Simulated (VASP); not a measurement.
These are PBE GGA, VASP's PBE PAW potentials (set 64) (plane waves; VASP 6.6.1) values and carry that method's errors.

A VASP calculation is set up with these files.

**KPOINTS**
```
Regular mesh
0
G
 13 13 13
0 0 0
```

### INCAR
```
# general
SYSTEM  = Cs
PREC    = Accurate
ENCUT   = 500
LREAL   = .False.
LASPH   = .True.

# electronic loop
EDIFF   = 1E-6
NELM    = 100
ALGO    = Normal
LMAXMIX = 4

# smearing
ISMEAR  = 1
SIGMA   = 0.1

# functional
GGA     = PE

# ions
IBRION  = 2
NSW     = 40
ISIF    = 3
EDIFFG  = -0.02
PSTRESS = 300

# output
LWAVE   = .False.
LCHARG  = .False.
```

File POSCAR:
```
Cs
1
   -1.9334823179     1.9334823179     1.9334823179
    1.9334823179    -1.9334823179     1.9334823179
    1.9334823179     1.9334823179    -1.9334823179
Cs
1
Direct
  0.0000000000   0.0000000000   0.0000000000
```

POTCAR, in this order: Cs_sv (PBE.64 set). Program: vasp_std.

The resulting files:

### OSZICAR
```
       N       E                     dE             d eps       ncg     rms          rms(c)
DAV:   1     0.427791583463E+02    0.42779E+02   -0.42927E+03  1344   0.925E+02
DAV:   2     0.205899147227E+01   -0.40720E+02   -0.40415E+02  1824   0.137E+02
DAV:   3     0.947787335936E+00   -0.11112E+01   -0.11084E+01  1560   0.279E+01
DAV:   4     0.944640554640E+00   -0.31468E-02   -0.31358E-02  2200   0.151E+00
DAV:   5     0.944638638971E+00   -0.19157E-05   -0.19152E-05  1600   0.204E-02    0.128E+00
DAV:   6     0.101872878904E+01    0.74090E-01   -0.84982E-02  1456   0.181E+00    0.620E-01
DAV:   7     0.104365111980E+01    0.24922E-01   -0.75994E-02  1536   0.173E+00    0.147E-01
DAV:   8     0.104388844135E+01    0.23732E-03   -0.53122E-04  1832   0.213E-01    0.213E-02
DAV:   9     0.104388429303E+01   -0.41483E-05   -0.80801E-06  1944   0.267E-02    0.871E-03
DAV:  10     0.104389268089E+01    0.83879E-05   -0.11651E-06  1480   0.129E-02    0.952E-04
DAV:  11     0.104389267886E+01   -0.20307E-08   -0.67296E-08   880   0.216E-03
   1 F= 0.64575564E+01 E0= 0.64578169E+01  d E =0.645756E+01
       N       E                     dE             d eps       ncg     rms          rms(c)
DAV:   1    -0.112123874612E+01   -0.21651E+01   -0.90532E+01  1344   0.721E+01    0.851E+00
DAV:   2     0.168427744700E+01    0.28055E+01   -0.31131E+00  1456   0.119E+01    0.406E+00
DAV:   3     0.256271791183E+01    0.87844E+00   -0.29077E+00  1472   0.113E+01    0.995E-01
DAV:   4     0.256399027758E+01    0.12724E-02   -0.15295E-02  1608   0.118E+00    0.397E-01
DAV:   5     0.256359258640E+01   -0.39769E-03   -0.31620E-03  1520   0.433E-01    0.847E-02
DAV:   6     0.256370587391E+01    0.11329E-03   -0.14265E-04  1544   0.108E-01    0.187E-02
DAV:   7     0.256370686179E+01    0.98787E-06   -0.25551E-06  1840   0.159E-02
   2 F= 0.66832618E+01 E0= 0.66839555E+01  d E =0.225705E+00
       N       E                     dE             d eps       ncg     rms          rms(c)
DAV:   1     0.151086793010E-01   -0.25486E+01   -0.32068E+01  1368   0.365E+01    0.509E+00
DAV:   2     0.111759872199E+01    0.11025E+01   -0.14442E+00  1464   0.868E+00    0.236E+00
DAV:   3     0.144549840387E+01    0.32790E+00   -0.11626E+00  1440   0.708E+00    0.413E-01
DAV:   4     0.144646626182E+01    0.96786E-03   -0.29625E-03  1640   0.547E-01    0.281E-01
DAV:   5     0.144687755979E+01    0.41130E-03   -0.15363E-03  1520   0.304E-01    0.552E-02
DAV:   6     0.144686663084E+01   -0.10929E-04   -0.25225E-05  1688   0.442E-02    0.166E-02
DAV:   7     0.144686248641E+01   -0.41444E-05   -0.53634E-07  1336   0.102E-02    0.114E-03
DAV:   8     0.144686289004E+01    0.40363E-06   -0.47721E-08   744   0.181E-03
   3 F= 0.63608363E+01 E0= 0.63614045E+01  d E =-.967202E-01
       N       E                     dE             d eps       ncg     rms          rms(c)
DAV:   1     0.146843557001E+01    0.21573E-01   -0.24577E-02  1344   0.107E+00    0.140E-01
DAV:   2     0.146926962328E+01    0.83405E-03   -0.10549E-03  1424   0.222E-01    0.652E-02
DAV:   3     0.146951187198E+01    0.24225E-03   -0.86403E-04  1464   0.191E-01    0.131E-02
DAV:   4     0.146951076001E+01   -0.11120E-05   -0.25303E-06  1592   0.158E-02    0.795E-03
DAV:   5     0.146950925272E+01   -0.15073E-05   -0.97037E-07  1240   0.766E-03    0.174E-03
DAV:   6     0.146950936400E+01    0.11128E-06   -0.19749E-08   696   0.119E-03
   4 F= 0.63605233E+01 E0= 0.63610614E+01  d E =-.970331E-01
       N       E                     dE             d eps       ncg     rms          rms(c)
DAV:   1     0.147939484646E+01    0.98856E-02   -0.47721E-03  1344   0.470E-01    0.619E-02
DAV:   2     0.147955739562E+01    0.16255E-03   -0.20473E-04  1440   0.981E-02    0.288E-02
DAV:   3     0.147960407292E+01    0.46677E-04   -0.16776E-04  1464   0.842E-02    0.576E-03
DAV:   4     0.147960342195E+01   -0.65097E-06   -0.47746E-07  1008   0.695E-03
   5 F= 0.63605230E+01 E0= 0.63610472E+01  d E =-.970334E-01
```

File OUTCAR:
```
------------------------ aborting loop because EDIFF is reached ----------------------------------------
  FORCE on cell =-STRESS in cart. coord.  units (eV):
  Direction    XX          YY          ZZ          XY          YZ          ZX
  --------------------------------------------------------------------------------------
  Total        4.9007831      4.9007831      4.9007831     -0.0000000     -0.0000000      0.0000000
  in kB      301.2208855    301.2208855    301.2208855     -0.0000000     -0.0000000      0.0000000
  external PRESSURE =       1.2208855 kB  Pullay stress =     300.0000000 kB
  volume of cell :       26.07
      direct lattice vectors                 reciprocal lattice vectors
    -1.867857170  1.867857170  1.867857170     0.000000000  0.267686421  0.267686421
     1.867857170 -1.867857170  1.867857170     0.267686421  0.000000000  0.267686421
     1.867857170  1.867857170 -1.867857170     0.267686421  0.267686421  0.000000000
 POSITION                                       TOTAL-FORCE (eV/Angst)
 -----------------------------------------------------------------------------------
      0.00000     -0.00000      0.00000         0.000000     -0.000000      0.000000
 -----------------------------------------------------------------------------------
    total drift:                               -0.000000     -0.000000      0.000000
  FREE ENERGIE OF THE ION-ELECTRON SYSTEM (eV)
  ---------------------------------------------------
  free  energy   TOTEN  =         1.4796034219 eV

  energy  without entropy=        1.4811757664  energy(sigma->0) =        1.48012754
  enthalpy is  TOTEN    =         6.3605230392 eV   P V=        4.8809196173

 reached required accuracy - stopping structural energy minimisation
```
(Selected blocks of OUTCAR.)

**CONTCAR**
```
Cs
   1.00000000000000
    -1.8678571703747917    1.8678571703747917    1.8678571703747917
     1.8678571703747917   -1.8678571703747917    1.8678571703747917
     1.8678571703747917    1.8678571703747917   -1.8678571703747917
  Cs
     1
Direct
     0.0000000000000000    0.0000000000000000    0.0000000000000000
```

File OUTCAR:
```
 val. band max:        8.0043426525   @ k =  -0.3077   0.3077   0.0769

 cond. band min:       8.0254671679   @ k =  -0.3846  -0.4615   0.0769


 Fermi energy:         8.0228167650

 k-point     1 :       0.0000    0.0000    0.0000
  band No.  band energies     occupation
      1     -17.7439      2.00000
      2      -0.4693      2.00000
      3      -0.4693      2.00000
      4      -0.4693      2.00000
      5       8.4442     -0.00000
      6      11.4360      0.00000
      7      11.4360      0.00000
      8      11.4360      0.00000

 k-point     2 :       0.0769    0.0000    0.0000
  band No.  band energies     occupation
      1     -17.6692      2.00000
      2      -0.9423      2.00000
      3      -0.6048      2.00000
      4      -0.4866      2.00000
      5       8.8535     -0.00000
      6      11.0994      0.00000
      7      11.3144      0.00000
      8      11.8128      0.00000

 k-point     3 :       0.1538    0.0000    0.0000
  band No.  band energies     occupation
      1     -17.4533      2.00000
      2      -2.0811      2.00000
      3      -0.9526      2.00000
      4      -0.5353      2.00000
      5       9.2253     -0.00000
      6      10.3794      0.00000
      7      11.3526      0.00000
      8      12.8816      0.00000

 k-point     4 :       0.2308    0.0000    0.0000
  band No.  band energies     occupation
      1     -17.1232      2.00000
      2      -3.4452      2.00000
      3      -1.3886      2.00000
      4      -0.6058      2.00000
      5       8.5198     -0.00000
      6       9.6321     -0.00000
      7      12.3782      0.00000
      8      13.8858      0.00000

 k-point     5 :       0.3077    0.0000    0.0000
  band No.  band energies     occupation
      1     -16.7311      2.00000
      2      -4.7382      2.00000
      3      -1.7988      2.00000
      4      -0.6825      2.00000
      5       7.6765      2.00001
      6       9.0133     -0.00000
      7      13.4738      0.00000
...
```

Energy and stress use the plane-wave basis of the starting cell. Unless said otherwise, spin-orbit coupling is left out, though it shifts the bands of the heavy elements here.

The crystal is Cs in the bcc structure. This run relaxes it under an external pressure of 30 GPa, where bcc is hypothetical: real caesium leaves this structure at far lower pressure. Symmetry was kept, so distortions that lower it aren't found.
